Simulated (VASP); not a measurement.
These are PBE GGA, VASP's PBE PAW potentials (set 64) (plane waves; VASP) values and carry that method's errors.

VASP ran on this input.

**INCAR**
```
! general
SYSTEM =MnF2
PREC   =Accurate
ENCUT  =400
LREAL  =.FALSE.   ! projection in real space or not
LASPH  =.TRUE.

! electronic loop
EDIFF  =1E-6   ! SCF stop (eV)
NELM   =100   ! most electronic steps
ALGO   =Normal
LMAXMIX=4   ! l cut-off of mixed one-centre charges

! smearing
ISMEAR =-1   ! Fermi-Dirac
SIGMA  =0.02   ! width (eV)

! functional
GGA    =PE   ! PBE

! spin
ISPIN  =2

! ions
ISIF   =2

! output
LWAVE  =.FALSE.
LCHARG =.FALSE.
LORBIT =11
```

### POSCAR
```
MnF2
1.0
  4.8730600000   0.0000000000   0.0000000000
  0.0000000000   4.8730600000   0.0000000000
  0.0000000000   0.0000000000   3.3104300000
Mn F
2 4
direct
  0.5000000000   0.5000000000   0.5000000000
  0.0000000000   0.0000000000   0.0000000000
  0.6951700000   0.6951700000   0.0000000000
  0.3048300000   0.3048300000   0.0000000000
  0.8048300000   0.1951700000   0.5000000000
  0.1951700000   0.8048300000   0.5000000000
```

KPOINTS:
```
Automatic mesh
0
Gamma
1 1 2
0 0 0
```

POTCAR, in this order: Mn_pv F (PBE.64 set). Program: vasp_std. The INCAR's line for the spin-polarised start is left out here.

Output

**OUTCAR**
```
 ion  position               nearest neighbor table
   1  0.500  0.500  0.500-   5 2.10   6 2.10   3 2.13   4 2.13   3 2.13   4 2.13
   2  0.000  0.000  0.000-   3 2.10   4 2.10   5 2.13   6 2.13   5 2.13   6 2.13
   3  0.695  0.695  0.000-   2 2.10   1 2.13   1 2.13
   4  0.305  0.305  0.000-   2 2.10   1 2.13   1 2.13
   5  0.805  0.195  0.500-   1 2.10   2 2.13   2 2.13
   6  0.195  0.805  0.500-   1 2.10   2 2.13   2 2.13
  LATTYP: Found a simple tetragonal cell.
 ALAT       =     4.8730600000
 C/A-ratio  =     0.6793329038
 Subroutine PRICEL returns:
 Original cell was already a primitive cell.
 Subroutine GETGRP returns: Found 16 space group operations
The static configuration has the point symmetry D_2h.
 The point group associated with its full space group is D_4h.
The dynamic configuration has the point symmetry D_2h.
The overall configuration has the point symmetry D_2h.
 Subroutine INISYM returns: Found 16 space group operations
 Subroutine IBZKPT returns following result:
 Found      2 irreducible k-points:

 Following reciprocal coordinates:
            Coordinates               Weight
  0.000000  0.000000  0.000000      1.000000
  0.000000  0.000000  0.500000      1.000000
...
```

OSZICAR:
```
       N       E                     dE             d eps       ncg     rms          rms(c)
DAV:   1     0.591172990871E+03    0.59117E+03   -0.27133E+04   312   0.142E+03
DAV:   2     0.105549176300E+02   -0.58062E+03   -0.55166E+03   324   0.438E+02
DAV:   3    -0.419596148006E+02   -0.52515E+02   -0.51452E+02   320   0.146E+02
DAV:   4    -0.428295827501E+02   -0.86997E+00   -0.86791E+00   300   0.204E+01
DAV:   5    -0.428403509549E+02   -0.10768E-01   -0.10767E-01   328   0.237E+00    0.210E+01
DAV:   6    -0.389744831639E+02    0.38659E+01   -0.24720E+01   344   0.382E+01    0.200E+01
DAV:   7    -0.390088260796E+02   -0.34343E-01   -0.18388E+00   292   0.126E+01    0.131E+01
DAV:   8    -0.389822274871E+02    0.26599E-01   -0.28287E-01   332   0.449E+00    0.687E+00
DAV:   9    -0.389938412351E+02   -0.11614E-01   -0.86877E-02   288   0.266E+00    0.834E-01
DAV:  10    -0.389953979516E+02   -0.15567E-02   -0.20471E-02   316   0.124E+00    0.268E-01
DAV:  11    -0.389965729931E+02   -0.11750E-02   -0.17963E-03   316   0.293E-01    0.148E-01
DAV:  12    -0.389968732825E+02   -0.30029E-03   -0.26188E-04   312   0.127E-01    0.447E-02
DAV:  13    -0.389969812225E+02   -0.10794E-03   -0.77822E-05   308   0.667E-02    0.358E-02
DAV:  14    -0.389969861774E+02   -0.49550E-05   -0.13653E-05   312   0.226E-02    0.171E-02
DAV:  15    -0.389969903257E+02   -0.41483E-05   -0.71926E-06   272   0.143E-02    0.339E-03
DAV:  16    -0.389969904179E+02   -0.92159E-07   -0.12385E-07   176   0.268E-03
   1 F= -.38996990E+02 E0= -.38996990E+02  d E =-.709153E-12  mag=    10.0000
```

**OUTCAR**
```
------------------------ aborting loop because EDIFF is reached ----------------------------------------
  FORCE on cell =-STRESS in cart. coord.  units (eV):
  Direction    XX          YY          ZZ          XY          YZ          ZX
  --------------------------------------------------------------------------------------
  Total       -2.9683554     -2.9683554     -3.2216035      0.0000000      0.0000000      0.0000000
  in kB      -60.4976575    -60.4976575    -65.6590724      0.0000000      0.0000000      0.0000000
  external PRESSURE =     -62.2181291 kB  Pullay stress =       0.0000000 kB
  volume of cell :       78.61
      direct lattice vectors                 reciprocal lattice vectors
     4.873060000  0.000000000  0.000000000     0.205209868  0.000000000  0.000000000
     0.000000000  4.873060000  0.000000000     0.000000000  0.205209868  0.000000000
     0.000000000  0.000000000  3.310430000     0.000000000  0.000000000  0.302075561
 POSITION                                       TOTAL-FORCE (eV/Angst)
 -----------------------------------------------------------------------------------
      2.43653      2.43653      1.65522         0.000000      0.000000     -0.000000
      0.00000      0.00000      0.00000         0.000000      0.000000     -0.000000
      3.38761      3.38761      0.00000        -0.067212     -0.067212     -0.000000
      1.48545      1.48545      0.00000         0.067212      0.067212      0.000000
      3.92198      0.95108      1.65522         0.067212     -0.067212     -0.000000
      0.95108      3.92198      1.65522        -0.067212      0.067212     -0.000000
 -----------------------------------------------------------------------------------
    total drift:                                0.000000      0.000000     -0.000000
  FREE ENERGIE OF THE ION-ELECTRON SYSTEM (eV)
  ---------------------------------------------------
  free  energy   TOTEN  =       -38.9969904179 eV

  energy  without entropy=      -38.9969904179  energy(sigma->0) =      -38.99699042

 total charge

# of ion       s       p       d       tot
------------------------------------------
    1        0.151   6.151   4.950  11.253
    2        0.151   6.151   4.950  11.253
    3        1.767   4.400   0.000   6.167
    4        1.767   4.400   0.000   6.167
    5        1.767   4.400   0.000   6.167
    6        1.767   4.400   0.000   6.167
--------------------------------------------------
tot          7.373  29.901   9.900  47.174

 magnetization (x)

# of ion       s       p       d       tot
------------------------------------------
    1        0.020   0.022   4.552   4.594
    2        0.020   0.022   4.552   4.594
    3        0.008   0.086   0.000   0.094
    4        0.008   0.086   0.000   0.094
    5        0.008   0.086   0.000   0.094
    6        0.008   0.086   0.000   0.094
--------------------------------------------------
tot          0.071   0.389   9.104   9.564
```
(Selected blocks of OUTCAR.)

At this cut-off the stress carries a Pulay error, which pulls relaxed volumes low.  The run has a spin-polarised start. It ended ferromagnetic, whereas real MnF2 orders antiferromagnetically. Other spin orders were not tried in this run.

The structure comes from a computed database's MnF2 entry (P4_2/mnm); how it stands against other phases isn't given here. The cell was not relaxed at this level. The k-mesh is coarse (spacing up to 1.29 per Å, 2π included), so the numbers may not be converged in it. The run is one of a series of settings (KPOINTS 1×1×2 Γ-centred mesh against the base run), some of them coarse on purpose.
